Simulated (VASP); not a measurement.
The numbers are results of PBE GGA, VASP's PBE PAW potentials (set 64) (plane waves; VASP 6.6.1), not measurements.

The input files of a VASP run:

INCAR:
```
SYSTEM = ZrSe2
PREC = Accurate
ENCUT = 500
EDIFF = 1E-6
NELM = 100
ALGO = Normal
LREAL = .FALSE.
LASPH = .TRUE.
ISMEAR = 1
SIGMA = 0.1
GGA = PE
LMAXMIX = 4
LWAVE = .FALSE.
LCHARG = .FALSE.
IBRION = 2
ISIF = 3
NSW = 40
EDIFFG = -0.02
PSTRESS = 50
```

File POSCAR:
```
ZrSe2
1
    1.8487233356    -3.2020831966    -0.0000000000
    1.8487233356     3.2020831966     0.0000000000
    0.0000000000     0.0000000000     5.8754420303
Zr Se
1 2
Direct
  0.0000000000   0.0000000000   0.0000000000
  0.3333330000   0.6666670000   0.2734317162
  0.6666670000   0.3333330000   0.7265682838
```

File KPOINTS:
```
Automatic mesh
0
Gamma
10 10 5
0 0 0
```

POTCAR, in this order: Zr_sv Se (PBE.64 set). Program: vasp_std.

Without a dispersion term in the relaxation, distances and binding between the weakly bound layers, chains or molecules are unreliable, and so is what depends on them.

Problem. Estimate the energy per atom (σ→0, without the PV term) and band gap (on the k-mesh).

Solution. 
| Quantity | Value |
|---|---|
| energy per atom (σ→0) | -625.3 kJ/mol of atoms |
| band gap (on the k-mesh) | none (metal, semimetal or under 0.01 eV) |

OSZICAR:
```
...
   3 F= -.17272846E+02 E0= -.17272631E+02  d E =-.798626E-04
       N       E                     dE             d eps       ncg     rms          rms(c)
DAV:   1    -0.194428757397E+02   -0.21608E-02   -0.16225E-02  1856   0.105E+00    0.114E-01
DAV:   2    -0.194426092803E+02    0.26646E-03   -0.15509E-03  2232   0.265E-01    0.508E-02
DAV:   3    -0.194425637151E+02    0.45565E-04   -0.13428E-04  2504   0.668E-02    0.226E-02
DAV:   4    -0.194425521916E+02    0.11524E-04   -0.50976E-05  2768   0.489E-02    0.116E-02
DAV:   5    -0.194425521457E+02    0.45852E-07   -0.23396E-06  2048   0.114E-02
   4 F= -.17272880E+02 E0= -.17272660E+02  d E =-.333248E-04
```

The compound is ZrSe2 in the 1T layered structure. This run relaxes it under an external pressure of 5 GPa, so F and E0 in OSZICAR include the PV term, which the energy in the table leaves out. Symmetry was kept, so distortions that lower it aren't found.
